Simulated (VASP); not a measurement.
Computed with vdW-DF2, VASP's PBE PAW potentials (set 64) (plane waves; VASP).

The input files of a VASP run:

INCAR:
```
SYSTEM = EuS
PREC = Accurate
ENCUT = 520
EDIFF = 1E-7
NELM = 100
ALGO = Normal
LREAL = .FALSE.
LASPH = .TRUE.
ISMEAR = 0
SIGMA = 0.05
GGA = ML
ZAB_VDW = -1.8867
LUSE_VDW = .TRUE.
AGGAC = 0.0
LMAXMIX = 6
LWAVE = .FALSE.
LCHARG = .FALSE.
ISIF = 2
```

### POSCAR
```
EuS
5.9986770
  0.0000000000   0.5000000245   0.5000000245
  0.5000000245   0.0000000000   0.5000000245
  0.5000000245   0.5000000245   0.0000000000
Eu S
1 1
Direct
  0.0000000000   0.0000000000   0.0000000000
  0.5000000000   0.5000000000   0.5000000000
```

KPOINTS:
```
Automatic
0
Gamma
8 8 8
0 0 0
```

POTCAR, in this order: Eu_2 S (PBE.64 set). Program: vasp_std.

Output

### OUTCAR
```
 ion  position               nearest neighbor table
   1  0.000  0.000  0.000-   2 3.00   2 3.00   2 3.00   2 3.00   2 3.00   2 3.00
   2  0.500  0.500  0.500-   1 3.00   1 3.00   1 3.00   1 3.00   1 3.00   1 3.00
  LATTYP: Found a face centered cubic cell.
 ALAT       =     5.9986772944
 Subroutine PRICEL returns:
 Original cell was already a primitive cell.
 Subroutine GETGRP returns: Found 48 space group operations
The static configuration has the point symmetry O_h .
The dynamic configuration has the point symmetry O_h .
 Subroutine INISYM returns: Found 48 space group operations
 Subroutine IBZKPT returns following result:
 Found     29 irreducible k-points:

 Following reciprocal coordinates:
            Coordinates               Weight
  0.000000  0.000000  0.000000      1.000000
  0.125000  0.000000  0.000000      8.000000
  0.250000  0.000000  0.000000      8.000000
  0.375000  0.000000  0.000000      8.000000
  0.500000  0.000000  0.000000      4.000000
  0.125000  0.125000  0.000000      6.000000
  0.250000  0.125000  0.000000     24.000000
  0.375000  0.125000  0.000000     24.000000
  0.500000  0.125000  0.000000     24.000000
 -0.375000  0.125000  0.000000     24.000000
 -0.250000  0.125000  0.000000     24.000000
 -0.125000  0.125000  0.000000     12.000000
  0.250000  0.250000  0.000000      6.000000
  0.375000  0.250000  0.000000     24.000000
  0.500000  0.250000  0.000000     24.000000
 -0.375000  0.250000  0.000000     24.000000
 -0.250000  0.250000  0.000000     12.000000
  0.375000  0.375000  0.000000      6.000000
  0.500000  0.375000  0.000000     24.000000
 -0.375000  0.375000  0.000000     12.000000
  0.500000  0.500000  0.000000      3.000000
  0.375000  0.250000  0.125000     24.000000
  0.500000  0.250000  0.125000     48.000000
 -0.375000  0.250000  0.125000     24.000000
  0.500000  0.375000  0.125000     24.000000
 -0.375000  0.375000  0.125000     48.000000
 -0.250000  0.375000  0.125000     24.000000
 -0.375000  0.500000  0.125000     12.000000
 -0.250000  0.500000  0.250000      6.000000
   k-points           NKPTS =     29   k-points in BZ     NKDIM =     29   number of bands    NBANDS=     11
   number of dos      NEDOS =    301   number of ions     NIONS =      2
   total plane-waves  NPLWV =  32768
   dimension x,y,z NGX =    32 NGY =   32 NGZ =   32
   dimension x,y,z NGXF=    64 NGYF=   64 NGZF=   64
   ions per type =               1   1
   PREC   = accura    normal or accurate (medium, high low for compatibility)
   ISTART =      0    job   : 0-new  1-cont  2-samecut
   ICHARG =      2    charge: 1-file 2-atom 10-const
   ISPIN  =      1    spin polarized calculation?
   LNONCOLLINEAR =      F non collinear calculations
   LSORBIT =      F    spin-orbit coupling
   INIWAV =      1    electr: 0-lowe 1-rand  2-diag
   ENCUT  =  520.0 eV  38.22 Ry    6.18 a.u.   7.89  7.89  7.89*2*pi/ulx,y,z
   NELM   =    100;   NELMIN=  2; NELMDL= -5     # of ELM steps
   EDIFF  = 0.1E-06   stopping-criterion for ELM
   LREAL  =      F    real-space projection
   NLSPLINE    = F    spline interpolate recip. space projectors
   LMAXMIX     =    6 max onsite mixed and CHGCAR
   VOSKOWN=      0    Vosko Wilk Nusair interpolation
   EDIFFG = 0.1E-05   stopping-criterion for IOM
   NSW    =      0    number of steps for IOM
   NBLOCK =      1;   KBLOCK =      1    inner block; outer block
   IBRION =     -1    ionic relax: 0-MD 1-quasi-New 2-CG
   NFREE  =      0    steps in history (QN), initial steepest desc. (CG)
   ISIF   =      2    stress and relaxation
   ISYM   =      2    0-nonsym 1-usesym 2-fastsym
   TEIN   =    0.0    initial temperature
   TEBEG  =    0.0;   TEEND  =   0.0 temperature during run
   SMASS  =  -3.00    Nose mass-parameter (am)
...
```

OSZICAR:
```
       N       E                     dE             d eps       ncg     rms          rms(c)
DAV:   1     0.794385939696E+02    0.79439E+02   -0.58078E+03   654   0.111E+03
DAV:   2     0.859580489159E+00   -0.78579E+02   -0.74380E+02   945   0.306E+02
DAV:   3    -0.684060069457E+01   -0.77002E+01   -0.76126E+01  1032   0.701E+01
DAV:   4    -0.701095666897E+01   -0.17036E+00   -0.17011E+00  1089   0.906E+00
DAV:   5    -0.701399126004E+01   -0.30346E-02   -0.30328E-02  1066   0.105E+00    0.109E+01
DAV:   6    -0.642807886137E+01    0.58591E+00   -0.19439E+00  1020   0.760E+00    0.845E+00
DAV:   7    -0.643404417894E+01   -0.59653E-02   -0.23053E-01  1089   0.315E+00    0.458E+00
DAV:   8    -0.643798654110E+01   -0.39424E-02   -0.26237E-02   790   0.165E+00    0.484E-01
DAV:   9    -0.643807152252E+01   -0.84981E-04   -0.15217E-03   930   0.455E-01    0.146E-01
DAV:  10    -0.643830982006E+01   -0.23830E-03   -0.11119E-03   792   0.272E-01    0.971E-02
DAV:  11    -0.643826653509E+01    0.43285E-04   -0.28815E-04  1054   0.126E-01    0.111E-02
DAV:  12    -0.643827067368E+01   -0.41386E-05   -0.84548E-06   788   0.326E-02    0.183E-02
DAV:  13    -0.643827169840E+01   -0.10247E-05   -0.50699E-06   786   0.261E-02    0.304E-03
DAV:  14    -0.643827166205E+01    0.36351E-07   -0.35601E-07   856   0.422E-03
   1 F= -.64382717E+01 E0= -.64382717E+01  d E =-.422507E-13
```

### OUTCAR
```
------------------------ aborting loop because EDIFF is reached ----------------------------------------
  FORCE on cell =-STRESS in cart. coord.  units (eV):
  Direction    XX          YY          ZZ          XY          YZ          ZX
  --------------------------------------------------------------------------------------
  Total        0.0020608      0.0020608      0.0020608      0.0000000      0.0000000      0.0000000
  in kB        0.0611839      0.0611839      0.0611839      0.0000000      0.0000000      0.0000000
  external PRESSURE =       0.0611839 kB  Pullay stress =       0.0000000 kB
  volume of cell :       53.96
      direct lattice vectors                 reciprocal lattice vectors
     0.000000000  2.999338647  2.999338647    -0.166703417  0.166703417  0.166703417
     2.999338647  0.000000000  2.999338647     0.166703417 -0.166703417  0.166703417
     2.999338647  2.999338647  0.000000000     0.166703417  0.166703417 -0.166703417
  FREE ENERGIE OF THE ION-ELECTRON SYSTEM (eV)
  ---------------------------------------------------
  free  energy   TOTEN  =        -6.4382716621 eV

  energy  without entropy=       -6.4382716621  energy(sigma->0) =       -6.43827166
```
(Selected blocks of OUTCAR.)

The 4f electrons are frozen in the core of the lanthanide potential, so 4f levels, which can set the real gap, and their magnetism are missing.

The compound is EuS in the rock salt structure. It was relaxed first.
